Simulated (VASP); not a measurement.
A convergence study with VASP on Ni (fcc): one setting is varied, all else stays as given below, so the limit is that of these other settings.

```yaml
crystal:
  lattice:
    - [0.00000, 1.76000, 1.76000]
    - [1.76000, 0.00000, 1.76000]
    - [1.76000, 1.76000, 0.00000]
  atoms:
    - { symbol: Ni, position: [0.00000, 0.00000, 0.00000], spin: 0.8 }
```

These are PBE GGA, VASP's PBE PAW potentials (set 64) (plane waves; VASP) values and carry that method's errors. The tightest run used: 550 eV cut-off, 24×24×24 Monkhorst-Pack mesh, first-order Methfessel-Paxton smearing of 0.10 eV, potentials Ni.

The reference is 24×24×24 mesh, which took about 3 core-minutes. Costs are core time on shared hosts, one run each; read them as rough ratios.

Question: Of the settings 1×1×1 mesh; 2×2×2 mesh; 3×3×3 mesh; 4×4×4 mesh; 5×5×5 mesh; 6×6×6 mesh; 7×7×7 mesh; 8×8×8 mesh; 9×9×9 mesh; 10×10×10 mesh; 11×11×11 mesh; 12×12×12 mesh; 13×13×13 mesh; 14×14×14 mesh; 15×15×15 mesh; 16×16×16 mesh; 17×17×17 mesh; 18×18×18 mesh; 19×19×19 mesh; 20×20×20 mesh; 21×21×21 mesh; 22×22×22 mesh; 23×23×23 mesh; 24×24×24 mesh, which is the lowest that keeps the difference from the reference in the stress, largest component (GPa) within 0.5 from there on, and what does it cost?

Answer: 10×10×10 mesh; its cost over the reference is about 1/10.
| setting | difference in the stress, largest component (GPa) | cost over the reference |
|---|---|---|
| 1×1×1 mesh | 74.08 | about 1/90 |
| 2×2×2 mesh | 3.68 | about 1/90 |
| 3×3×3 mesh | 7.44 | about 1/80 |
| 4×4×4 mesh | 0.08 | about 1/60 |
| 5×5×5 mesh | 3.89 | about 1/60 |
| 6×6×6 mesh | 0.46 | about 1/40 |
| 7×7×7 mesh | 0.96 | about 1/20 |
| 8×8×8 mesh | 0.35 | about 1/20 |
| 9×9×9 mesh | 0.88 | about 1/30 |
| 10×10×10 mesh | 0.05 | about 1/10 |
| 11×11×11 mesh | 0.43 | about 1/20 |
| 12×12×12 mesh | 0.07 | about 1/8 |
| 13×13×13 mesh | 0.14 | about 1/20 |
| 14×14×14 mesh | 0.04 | about 1/5 |
| 15×15×15 mesh | 0.11 | about 1/10 |
| 16×16×16 mesh | 0.04 | about 1/3 |
| 17×17×17 mesh | 0.23 | about 1/8 |
| 18×18×18 mesh | 0.03 | about 1/2 |
| 19×19×19 mesh | 0.19 | about 1/7 |
| 20×20×20 mesh | 0.02 | within a factor of 2 |
| 21×21×21 mesh | 0.13 | about 1/5 |
| 22×22×22 mesh | 0.03 | within a factor of 2 |
| 23×23×23 mesh | 0.13 | about 1/4 |
| 24×24×24 mesh | 0.00 | reference |

Left out are rungs that failed or repeat a setting and relaxations that didn't move; long series are thinned to 24 rows.

The compound is Ni in the fcc structure. The cell was not relaxed at this level. The spin order is the one that the start imposed; others were not tried in this run.
